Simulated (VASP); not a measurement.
Calculation: PBE GGA, VASP's PBE PAW potentials (set 64) (plane waves; VASP).

Input for VASP

**INCAR**
```
SYSTEM = SiC(110) slab
PREC = Normal
ENCUT = 450
EDIFF = 1E-5
NELM = 100
ALGO = Normal
LREAL = Auto
LASPH = .TRUE.
ISMEAR = 0
SIGMA = 0.05
GGA = PE
LWAVE = .TRUE.
LCHARG = .FALSE.
NELMIN = 4
LDIPOL = .TRUE.
IDIPOL = 3
DIPOL = 0.5 0.5 0.5
IBRION = 2
ISIF = 2
NSW = 50
EDIFFG = -0.03
```

File KPOINTS:
```
Automatic mesh
0
Gamma
4 4 1
0 0 0
```

**POSCAR**
```
SiC(110) slab
1
    5.0757650900     0.0000000000     0.0000000000
    0.0000000000     5.3539261495     0.0000000000
    0.0000000000     0.0000000000    24.3272875002
Si C
12 12
Direct
  0.0000000000   0.9166670000   0.6588280000
  0.5000000000   0.5833330000   0.6588280000
  0.0000000000   0.4166670000   0.5952970000
  0.5000000000   0.0833330000   0.5952970000
  0.0000000000   0.9166670000   0.5317660000
  0.5000000000   0.5833330000   0.5317660000
  0.0000000000   0.4166670000   0.4682340000
  0.5000000000   0.0833330000   0.4682340000
  0.0000000000   0.9166670000   0.4047030000
  0.5000000000   0.5833330000   0.4047030000
  0.0000000000   0.4166670000   0.3411720000
  0.5000000000   0.0833330000   0.3411720000
  0.3750000000   0.9166670000   0.6588280000
  0.8750000000   0.5833330000   0.6588280000
  0.3750000000   0.4166670000   0.5952970000
  0.8750000000   0.0833330000   0.5952970000
  0.3750000000   0.9166670000   0.5317660000
  0.8750000000   0.5833330000   0.5317660000
  0.3750000000   0.4166670000   0.4682340000
  0.8750000000   0.0833330000   0.4682340000
  0.3750000000   0.9166670000   0.4047030000
  0.8750000000   0.5833330000   0.4047030000
  0.3750000000   0.4166670000   0.3411720000
  0.8750000000   0.0833330000   0.3411720000
```

POTCAR, in this order: Si C (PBE.64 set). Program: vasp_std.

The run wrote:

**OUTCAR**
```
 ion  position               nearest neighbor table
   1  0.000  0.917  0.659-  16 1.89  14 1.89  13 1.90   5 3.09   3 3.09   3 3.09   4 3.10   4 3.10
                             2 3.10   2 3.10
   2  0.500  0.583  0.659-  15 1.89  13 1.89  14 1.90   6 3.09   4 3.09   4 3.09   3 3.10   3 3.10
                             1 3.10   1 3.10
   3  0.000  0.417  0.595-  14 1.89  18 1.89  16 1.89  15 1.90   1 3.09   1 3.09   5 3.09   5 3.09
                             7 3.09   2 3.10   2 3.10   6 3.10   6 3.10   4 3.10   4 3.10
   4  0.500  0.083  0.595-  13 1.89  17 1.89  15 1.89  16 1.90   2 3.09   2 3.09   6 3.09   6 3.09
                             8 3.09   1 3.10   1 3.10   5 3.10   5 3.10   3 3.10   3 3.10
   5  0.000  0.917  0.532-  16 1.89  18 1.89  20 1.89  17 1.90   1 3.09   3 3.09   3 3.09   9 3.09
                             7 3.09   7 3.09   4 3.10   4 3.10   6 3.10   6 3.10   8 3.10   8 3.10
   6  0.500  0.583  0.532-  15 1.89  17 1.89  19 1.89  18 1.90   2 3.09   4 3.09   4 3.09  10 3.09
                             8 3.09   8 3.09   3 3.10   3 3.10   5 3.10   5 3.10   7 3.10   7 3.10
   7  0.000  0.417  0.468-  22 1.89  20 1.89  18 1.89  19 1.90  11 3.09   9 3.09   9 3.09   3 3.09
                             5 3.09   5 3.09  10 3.10  10 3.10   8 3.10   8 3.10   6 3.10   6 3.10
   8  0.500  0.083  0.468-  21 1.89  19 1.89  17 1.89  20 1.90  12 3.09  10 3.09  10 3.09   4 3.09
                             6 3.09   6 3.09   9 3.10   9 3.10   7 3.10   7 3.10   5 3.10   5 3.10
   9  0.000  0.917  0.405-  24 1.89  20 1.89  22 1.89  21 1.90  11 3.09  11 3.09   7 3.09   7 3.09
                             5 3.09  12 3.10  12 3.10   8 3.10   8 3.10  10 3.10  10 3.10
  10  0.500  0.583  0.405-  23 1.89  19 1.89  21 1.89  22 1.90  12 3.09  12 3.09   8 3.09   8 3.09
                             6 3.09  11 3.10  11 3.10   7 3.10   7 3.10   9 3.10   9 3.10
  11  0.000  0.417  0.341-  22 1.89  24 1.89  23 1.90   7 3.09   9 3.09   9 3.09  10 3.10  10 3.10
                            12 3.10  12 3.10
  12  0.500  0.083  0.341-  21 1.89  23 1.89  24 1.90   8 3.09  10 3.09  10 3.09   9 3.10   9 3.10
                            11 3.10  11 3.10
...
```

OSZICAR:
```
...
DAV:  12    -0.171855203776E+03   -0.40023E-04   -0.59239E-06   884   0.530E-03    0.142E-03
DAV:  13    -0.171855218118E+03   -0.14343E-04   -0.18026E-06   860   0.412E-03    0.575E-04
DAV:  14    -0.171855223807E+03   -0.56885E-05   -0.11243E-06   812   0.256E-03
   6 F= -.17185522E+03 E0= -.17185522E+03  d E =-.104510E+00
       N       E                     dE             d eps       ncg     rms          rms(c)
DAV:   1    -0.171863105042E+03   -0.78869E-02   -0.68347E-01  1108   0.344E+00    0.251E-01
DAV:   2    -0.171864294274E+03   -0.11892E-02   -0.21929E-02  1412   0.564E-01    0.151E-01
DAV:   3    -0.171863870751E+03    0.42352E-03   -0.15056E-03  1452   0.168E-01    0.949E-02
DAV:   4    -0.171863778173E+03    0.92578E-04   -0.79736E-04  1340   0.106E-01    0.383E-02
DAV:   5    -0.171863766792E+03    0.11381E-04   -0.11357E-04  1412   0.443E-02    0.209E-02
DAV:   6    -0.171863765343E+03    0.14492E-05   -0.24756E-05   900   0.196E-02
   7 F= -.17186377E+03 E0= -.17186377E+03  d E =-.113051E+00
       N       E                     dE             d eps       ncg     rms          rms(c)
DAV:   1    -0.171904337626E+03   -0.40571E-01   -0.55227E+00  1108   0.101E+01    0.657E-01
DAV:   2    -0.171907239031E+03   -0.29014E-02   -0.10239E-01  1308   0.127E+00    0.304E-01
DAV:   3    -0.171905048964E+03    0.21901E-02   -0.83771E-03  1412   0.398E-01    0.171E-01
DAV:   4    -0.171904817248E+03    0.23172E-03   -0.43692E-03  1348   0.244E-01    0.805E-02
DAV:   5    -0.171904796888E+03    0.20360E-04   -0.57608E-04  1468   0.999E-02    0.509E-02
DAV:   6    -0.171904804404E+03   -0.75158E-05   -0.12806E-04  1303   0.413E-02    0.136E-02
DAV:   7    -0.171904803823E+03    0.58122E-06   -0.16787E-05   788   0.165E-02
   8 F= -.17190480E+03 E0= -.17190480E+03  d E =-.410385E-01
       N       E                     dE             d eps       ncg     rms          rms(c)
DAV:   1    -0.171905795164E+03   -0.99076E-03   -0.16943E-01  1118   0.177E+00    0.116E-01
DAV:   2    -0.171905874155E+03   -0.78991E-04   -0.31221E-03  1332   0.221E-01    0.529E-02
DAV:   3    -0.171905804472E+03    0.69682E-04   -0.25750E-04  1388   0.699E-02    0.293E-02
DAV:   4    -0.171905800877E+03    0.35956E-05   -0.13579E-04  1308   0.428E-02    0.141E-02
DAV:   5    -0.171905803796E+03   -0.29190E-05   -0.15266E-05   844   0.172E-02
   9 F= -.17190580E+03 E0= -.17190580E+03  d E =-.420385E-01
       N       E                     dE             d eps       ncg     rms          rms(c)
DAV:   1    -0.171919262740E+03   -0.13462E-01   -0.12449E+00  1098   0.478E+00    0.290E-01
DAV:   2    -0.171921442830E+03   -0.21801E-02   -0.31518E-02  1460   0.648E-01    0.173E-01
DAV:   3    -0.171920961174E+03    0.48166E-03   -0.10803E-03  1415   0.155E-01    0.109E-01
DAV:   4    -0.171920832029E+03    0.12915E-03   -0.16273E-03  1306   0.146E-01    0.364E-02
DAV:   5    -0.171920824015E+03    0.80134E-05   -0.18424E-04  1300   0.586E-02    0.287E-02
DAV:   6    -0.171920828258E+03   -0.42422E-05   -0.71898E-05  1303   0.302E-02
  10 F= -.17192083E+03 E0= -.17192083E+03  d E =-.150245E-01
       N       E                     dE             d eps       ncg     rms          rms(c)
DAV:   1    -0.171923551227E+03   -0.27272E-02   -0.63703E-01  1098   0.341E+00    0.210E-01
DAV:   2    -0.171924692735E+03   -0.11415E-02   -0.16290E-02  1460   0.465E-01    0.123E-01
DAV:   3    -0.171924450257E+03    0.24248E-03   -0.55659E-04  1420   0.111E-01    0.779E-02
DAV:   4    -0.171924387072E+03    0.63185E-04   -0.83917E-04  1311   0.105E-01    0.262E-02
DAV:   5    -0.171924385002E+03    0.20703E-05   -0.94168E-05  1269   0.422E-02
  11 F= -.17192439E+03 E0= -.17192439E+03  d E =-.185812E-01
       N       E                     dE             d eps       ncg     rms          rms(c)
DAV:   1    -0.171930299002E+03   -0.59119E-02   -0.22360E+00  1098   0.641E+00    0.390E-01
DAV:   2    -0.171932579276E+03   -0.22803E-02   -0.45640E-02  1351   0.807E-01    0.196E-01
DAV:   3    -0.171931562549E+03    0.10167E-02   -0.19953E-03  1396   0.230E-01    0.111E-01
DAV:   4    -0.171931426174E+03    0.13637E-03   -0.24862E-03  1351   0.198E-01    0.381E-02
DAV:   5    -0.171931425670E+03    0.50373E-06   -0.44628E-04  1295   0.889E-02    0.388E-02
DAV:   6    -0.171931435060E+03   -0.93898E-05   -0.86572E-05  1269   0.321E-02
  12 F= -.17193144E+03 E0= -.17193144E+03  d E =-.705006E-02
       N       E                     dE             d eps       ncg     rms          rms(c)
DAV:   1    -0.171931526709E+03   -0.10104E-03   -0.28004E-02  1098   0.720E-01    0.405E-02
DAV:   2    -0.171931547349E+03   -0.20640E-04   -0.50359E-04  1359   0.852E-02    0.205E-02
DAV:   3    -0.171931537302E+03    0.10047E-04   -0.23436E-05   906   0.248E-02    0.117E-02
DAV:   4    -0.171931538343E+03   -0.10406E-05   -0.30911E-05   895   0.223E-02
  13 F= -.17193154E+03 E0= -.17193154E+03  d E =-.715334E-02
       N       E                     dE             d eps       ncg     rms          rms(c)
DAV:   1    -0.171933976650E+03   -0.24393E-02   -0.66508E-01  1098   0.345E+00    0.202E-01
DAV:   2    -0.171934450489E+03   -0.47384E-03   -0.11739E-02  1332   0.408E-01    0.102E-01
DAV:   3    -0.171934171077E+03    0.27941E-03   -0.62699E-04  1388   0.122E-01    0.602E-02
DAV:   4    -0.171934128761E+03    0.42316E-04   -0.47219E-04  1309   0.846E-02    0.214E-02
DAV:   5    -0.171934134348E+03   -0.55869E-05   -0.75179E-05  1156   0.365E-02
  14 F= -.17193413E+03 E0= -.17193413E+03  d E =-.259601E-02
       N       E                     dE             d eps       ncg     rms          rms(c)
DAV:   1    -0.171934137625E+03   -0.88643E-05   -0.20844E-05   772   0.194E-02    0.488E-03
DAV:   2    -0.171934138280E+03   -0.65466E-06   -0.34735E-06   701   0.785E-03    0.335E-03
DAV:   3    -0.171934139184E+03   -0.90427E-06   -0.14372E-06   736   0.513E-03    0.709E-04
DAV:   4    -0.171934139426E+03   -0.24141E-06   -0.37239E-07   664   0.266E-03
  15 F= -.17193414E+03 E0= -.17193414E+03  d E =-.260108E-02
       N       E                     dE             d eps       ncg     rms          rms(c)
DAV:   1    -0.171935860667E+03   -0.17215E-02   -0.28279E-01  1098   0.222E+00    0.126E-01
DAV:   2    -0.171936180011E+03   -0.31934E-03   -0.55336E-03  1476   0.262E-01    0.731E-02
DAV:   3    -0.171936092123E+03    0.87889E-04   -0.30689E-04  1343   0.722E-02    0.500E-02
DAV:   4    -0.171936078009E+03    0.14114E-04   -0.13527E-04  1290   0.406E-02    0.239E-02
DAV:   5    -0.171936077404E+03    0.60441E-06   -0.10854E-05   756   0.172E-02
  16 F= -.17193608E+03 E0= -.17193608E+03  d E =-.193798E-02
       N       E                     dE             d eps       ncg     rms          rms(c)
DAV:   1    -0.171936272755E+03   -0.19475E-03   -0.96659E-02  1098   0.130E+00    0.748E-02
DAV:   2    -0.171936387674E+03   -0.11492E-03   -0.18757E-03  1484   0.152E-01    0.425E-02
DAV:   3    -0.171936359540E+03    0.28134E-04   -0.10277E-04  1359   0.420E-02    0.288E-02
DAV:   4    -0.171936355775E+03    0.37650E-05   -0.45523E-05  1122   0.236E-02
  17 F= -.17193636E+03 E0= -.17193636E+03  d E =-.221635E-02
       N       E                     dE             d eps       ncg     rms          rms(c)
DAV:   1    -0.171936838781E+03   -0.47924E-03   -0.17580E-01  1098   0.168E+00    0.110E-01
DAV:   2    -0.171936967099E+03   -0.12832E-03   -0.32664E-03  1335   0.212E-01    0.543E-02
DAV:   3    -0.171936910262E+03    0.56837E-04   -0.16999E-04  1415   0.538E-02    0.401E-02
DAV:   4    -0.171936898814E+03    0.11448E-04   -0.68352E-05  1287   0.305E-02    0.180E-02
DAV:   5    -0.171936899687E+03   -0.87359E-06   -0.77476E-06   719   0.128E-02
  18 F= -.17193690E+03 E0= -.17193690E+03  d E =-.543913E-03
```

### OUTCAR
```
------------------------ aborting loop because EDIFF is reached ----------------------------------------
  FORCE on cell =-STRESS in cart. coord.  units (eV):
  Direction    XX          YY          ZZ          XY          YZ          ZX
  --------------------------------------------------------------------------------------
  Total        4.3630451      5.8749553     -0.4986051      0.0000000      0.0000000      0.0000000
  in kB       10.5738392     14.2379535     -1.2083695      0.0000000      0.0000000      0.0000000
  external PRESSURE =       7.8678077 kB  Pullay stress =       0.0000000 kB
  volume of cell :      661.10
      direct lattice vectors                 reciprocal lattice vectors
     5.075765090  0.000000000  0.000000000     0.197014634  0.000000000  0.000000000
     0.000000000  5.353926150  0.000000000     0.000000000  0.186778818  0.000000000
     0.000000000  0.000000000 24.327287500     0.000000000  0.000000000  0.041106104
 POSITION                                       TOTAL-FORCE (eV/Angst)
 -----------------------------------------------------------------------------------
      0.09164      4.73320     15.80992        -0.005453      0.008676     -0.006642
      2.62952      3.29769     15.80992        -0.005453     -0.008676     -0.006642
      5.06288      2.22706     14.53064        -0.006151     -0.002355      0.004095
      2.52499      0.44990     14.53064        -0.006151      0.002355      0.004095
      0.00339      4.90153     12.93019         0.006734      0.022495     -0.009392
      2.54127      3.12936     12.93019         0.006734     -0.022495     -0.009392
      0.00339      2.22457     11.39709         0.006734      0.022495      0.009392
      2.54127      0.45240     11.39709         0.006734     -0.022495      0.009392
      5.06288      4.90402      9.79665        -0.006151     -0.002355     -0.004095
      2.52499      3.12687      9.79665        -0.006151      0.002355     -0.004095
      0.09164      2.05624      8.51737        -0.005453      0.008676      0.006642
      2.62952      0.62072      8.51737        -0.005453     -0.008676      0.006642
      1.83233      4.88989     15.99244         0.004159     -0.013563     -0.001628
      4.37021      3.14100     15.99244         0.004159      0.013563     -0.001628
      1.88488      2.21401     14.50050        -0.003968     -0.004423     -0.006211
      4.42276      0.46295     14.50050        -0.003968      0.004423     -0.006211
      1.91089      4.91690     12.93781         0.004679     -0.011287     -0.002468
      4.44877      3.11399     12.93781         0.004679      0.011287     -0.002468
      1.91089      2.23994     11.38947         0.004679     -0.011287      0.002468
      4.44877      0.43702     11.38947         0.004679      0.011287      0.002468
      1.88488      4.89098      9.82679        -0.003968     -0.004423      0.006211
      4.42276      3.13991      9.82679        -0.003968      0.004423      0.006211
      1.83233      2.21293      8.33485         0.004159     -0.013563      0.001628
      4.37021      0.46404      8.33485         0.004159      0.013563      0.001628
 -----------------------------------------------------------------------------------
    total drift:                               -0.057188     -0.000000      0.000001
  FREE ENERGIE OF THE ION-ELECTRON SYSTEM (eV)
  ---------------------------------------------------
  free  energy   TOTEN  =      -171.9368996873 eV

  energy  without entropy=     -171.9368996873  energy(sigma->0) =     -171.93689969

 reached required accuracy - stopping structural energy minimisation
```
(Selected blocks of OUTCAR.)

CONTCAR:
```
SiC(110) slab
   1.00000000000000
     5.0757650900000000    0.0000000000000000    0.0000000000000000
     0.0000000000000000    5.3539261495000003    0.0000000000000000
     0.0000000000000000    0.0000000000000000   24.3272875002000006
  Si              C
    12    12
Direct
     0.0180543595995237    0.8840622567165881    0.6498842017828746
     0.5180543595995238    0.6159377432834119    0.6498842017828746
     0.9974608070201477    0.4159672910323857    0.5972980869225304
     0.4974608070201476    0.0840327089676143    0.5972980869225304
     0.0006672021939716    0.9155019967716763    0.5315098337282521
     0.5006672021939718    0.5844980032283237    0.5315098337282521
     0.0006672021939716    0.4155019967716765    0.4684901662717476
     0.5006672021939718    0.0844980032283236    0.4684901662717476
     0.9974608070201477    0.9159672910323858    0.4027019130774697
     0.4974608070201476    0.5840327089676142    0.4027019130774697
     0.0180543595995237    0.3840622567165879    0.3501157982171254
     0.5180543595995238    0.1159377432834121    0.3501157982171254
     0.3609958342218064    0.9133278042879860    0.6573869646651764
     0.8609958342218065    0.5866721957120140    0.6573869646651764
     0.3713490474156623    0.4135306363794055    0.5960588903414572
     0.8713490474156624    0.0864693636205945    0.5960588903414572
     0.3764727495488882    0.9183732426855684    0.5318231627495588
     0.8764727495488882    0.5816267573144316    0.5318231627495588
     0.3764727495488882    0.4183732426855685    0.4681768372504413
     0.8764727495488882    0.0816267573144315    0.4681768372504413
     0.3713490474156623    0.9135306363794055    0.4039411096585427
     0.8713490474156624    0.5864693636205945    0.4039411096585427
     0.3609958342218064    0.4133278042879860    0.3426130353348238
     0.8609958342218065    0.0866721957120140    0.3426130353348238
```

OUTCAR:
```
 val. band max:       -0.3446374691   @ k =   0.0000   0.0000   0.0000

 cond. band min:       1.3048135124   @ k =   0.2500   0.5000   0.0000


 Fermi energy:        -0.0728353546

 k-point     1 :       0.0000    0.0000    0.0000
  band No.  band energies     occupation
      1     -15.7094      2.00000
      2     -15.0061      2.00000
      3     -13.6208      2.00000
      4     -12.4182      2.00000
      5     -12.2241      2.00000
      6     -12.0738      2.00000
      7     -11.7592      2.00000
      8     -11.6277      2.00000
      9     -11.3164      2.00000
     10     -11.1693      2.00000
     11     -10.7445      2.00000
     12     -10.6836      2.00000
     13      -8.9356      2.00000
     14      -8.3971      2.00000
     15      -7.9446      2.00000
     16      -7.5152      2.00000
     17      -7.1601      2.00000
     18      -6.9165      2.00000
     19      -6.6328      2.00000
     20      -6.5088      2.00000
     21      -6.4028      2.00000
     22      -6.3437      2.00000
     23      -5.7061      2.00000
     24      -5.5372      2.00000
     25      -5.4545      2.00000
     26      -5.3191      2.00000
     27      -5.0305      2.00000
     28      -4.4797      2.00000
     29      -4.4726      2.00000
     30      -4.3877      2.00000
     31      -3.8914      2.00000
     32      -3.7366      2.00000
     33      -3.6766      2.00000
     34      -3.5796      2.00000
     35      -3.5113      2.00000
     36      -3.4125      2.00000
     37      -2.9540      2.00000
     38      -2.3415      2.00000
     39      -2.1008      2.00000
     40      -2.0240      2.00000
     41      -1.8576      2.00000
     42      -1.6745      2.00000
     43      -1.2483      2.00000
     44      -1.0051      2.00000
     45      -0.8715      2.00000
     46      -0.8441      2.00000
     47      -0.6121      2.00000
     48      -0.3446      2.00000
     49       1.5321      0.00000
     50       1.6481      0.00000
     51       2.5605      0.00000
...
```

At this cut-off the stress carries a Pulay error, which pulls relaxed volumes low.

The cell is a thin slab with vacuum, built from SiC (wurtzite, the rare 2H polytype): (110) face.
